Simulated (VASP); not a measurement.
VASP runs on In (space group I4/mmm) share one base input (PBE GGA, plane waves, VASP's PBE PAW potentials (set 64)) and change the settings named in each case.

File KPOINTS:
```
Regular mesh
0
G
  15 15 15
0 0 0
```

POSCAR:
```
In
1
   -1.6250000000     1.6250000000     2.4750000000
    1.6250000000    -1.6250000000     2.4750000000
    1.6250000000     1.6250000000    -2.4750000000
In
1
Direct
  0.0000000000   0.0000000000   0.0000000000
```

INCAR:
```
# general
SYSTEM  = In
PREC    = Accurate
ENCUT   = 300   # plane-wave cut-off (eV)
LREAL   = .FALSE.
LASPH   = .TRUE.

# electronic loop
EDIFF   = 1E-6   # SCF stop (eV)
NELM    = 100
ALGO    = Normal   # blocked Davidson
LMAXMIX = 4

# smearing
ISMEAR  = -1   # Fermi-Dirac
SIGMA   = 0.1   # width (eV)

# functional
GGA     = PE   # PBE

# ions
ISIF    = 2

# output
LWAVE   = .FALSE.
LCHARG  = .FALSE.
```

POTCAR, in this order: In_d (PBE.64 set). Program: vasp_std.

```tsv
change	E(σ→0) (eV/atom)	pressure (GPa)	−TS (eV)
base run	-2.5507	1.51	-0.0153
GGA = PS	-2.9815	-1.46	-0.0153
GGA_COMPAT = .FALSE., LNONCOLLINEAR = .TRUE., LSORBIT = .TRUE., MAGMOM = 0.0 0.0 0.0, program vasp_ncl	-2.5856	___	___
KPOINTS 8×8×8 Γ-centred mesh	-2.5453	1.48	-0.0151
```

Problem. Some entries are withheld; supply them.

Solution. 
- GGA_COMPAT = .FALSE., LNONCOLLINEAR = .TRUE., LSORBIT = .TRUE., MAGMOM = 0.0 0.0 0.0, program vasp_ncl, pressure (GPa): 1.46
- GGA_COMPAT = .FALSE., LNONCOLLINEAR = .TRUE., LSORBIT = .TRUE., MAGMOM = 0.0 0.0 0.0, program vasp_ncl, −TS (eV): -0.0150

Energies of different potentials or functionals have different zeros.  Unless said otherwise, spin-orbit coupling is left out, though it shifts the bands of the heavy elements here. At 300 eV the pressure can carry a Pulay error.

Left out are runs that ran out of time, are held back, or changed the cell or the kind of run, fixed moments of cells without a moment, rows past the twelfth, gaps on odd meshes, pressures of charged cells and columns that move by less than the noise.

The structure is a typed In crystal (I4/mmm). The cell was not relaxed at this level.
